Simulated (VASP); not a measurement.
For cubic AlP (space group F-43m) in a compressed cell (computed pressure about 6.2 GPa), VASP 6.6.1 with PBE GGA, VASP's PBE PAW potentials (set 64) gives ε∞ = 8.16, a static ε₀ = 10.16 and a transverse optical mode at 463 cm⁻¹.

Estimate the longitudinal optical frequency at Γ.

By the Lyddane-Sachs-Teller relation, ω_LO = ω_TO √(ε₀/ε∞) = 463 × √(10.16/8.16) = 517 cm⁻¹.

The structure comes from a computed database's AlP entry; how it stands against other phases isn't given here. The cell was scaled and not relaxed at this level, so these frequencies lie above those of the crystal at zero pressure. The run is one of a series of settings (EDIFF = 1E-8, IBRION = 8, LEPSILON = .TRUE., NSW = 1 against the base run), some of them coarse on purpose.
